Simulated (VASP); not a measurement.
```
CELL_PARAMETERS angstrom
      3.50179     0.00000     0.00000
      0.00000     3.50588     0.00000
      0.00000     0.00000     3.61969
ATOMIC_POSITIONS crystal
  Al 0.00000 0.00000 0.00000
  Ni 0.00000 0.50000 0.50000
  Ni 0.50000 0.00000 0.50000
  Ni 0.52316 0.50000 0.00000
```
Starting moments (μB, in the order of the record's atoms Al Ni Ni Ni): 0.0 0.5 0.5 0.5.

The base run (VASP): PBE GGA, plane waves, VASP's PBE PAW potentials (set 64). Settings: 400 eV cut-off, 8×8×8 Γ-centred mesh, first-order Methfessel-Paxton smearing of 0.10 eV, potentials Al Ni.

The base run took about 60 core-seconds. The timings are rough (shared machines, no repeats); factors under 2 mean little.

Pressures at a finite cut-off, here 400 eV, hold a Pulay part, which wasn't tested here.

| setting | cost over the base run | electronic steps | pressure (GPa) |
|---|---|---|---|
| LDAU = .TRUE., LDAUJ = 0 0, LDAUL = -1 2, LDAUTYPE = 2, LDAUU = 0 1.0 | within a factor of 2 | 16 | 2.10 |
| LDAU = .TRUE., LDAUJ = 0 0, LDAUL = -1 2, LDAUTYPE = 2, LDAUU = 0 2.0 | within a factor of 2 | 16 | 0.28 |
| LDAU = .TRUE., LDAUJ = 0 0, LDAUL = -1 2, LDAUTYPE = 2, LDAUU = 0 3.0 | within a factor of 2 | 17 | -1.79 |
| base run | reference | 16 | 4.09 |
| LDAU = .TRUE., LDAUJ = 0 0, LDAUL = -1 2, LDAUTYPE = 2, LDAUU = 0 5.0 | about 2 times | 36 | -4.68 |
| LDAU = .TRUE., LDAUJ = 0 0, LDAUL = -1 2, LDAUTYPE = 2, LDAUU = 0 6.0 | about 2 times | 39 | -5.35 |
| LDAU = .TRUE., LDAUJ = 0 0, LDAUL = -1 2, LDAUTYPE = 2, LDAUU = 0 4.0 | about 3 times | 47 | -3.01 |
| LDAU = .TRUE., LDAUJ = 0 0, LDAUL = -1 2, LDAUTYPE = 2, LDAUU = 0 8.0 | ? | ? | ? |

**Question.** What belongs in the gaps?

**Answer.** 
- LDAU = .TRUE., LDAUJ = 0 0, LDAUL = -1 2, LDAUTYPE = 2, LDAUU = 0 8.0, cost over the base run: about 4 times
- LDAU = .TRUE., LDAUJ = 0 0, LDAUL = -1 2, LDAUTYPE = 2, LDAUU = 0 8.0, electronic steps: 59
- LDAU = .TRUE., LDAUJ = 0 0, LDAUL = -1 2, LDAUTYPE = 2, LDAUU = 0 8.0, pressure (GPa): -7.37

Left out are runs that failed, have no time on record or changed the cell.

The compound is Ni3Al in the L1_2 structure. The cell was not relaxed at this level, it is distorted from the ideal structure.
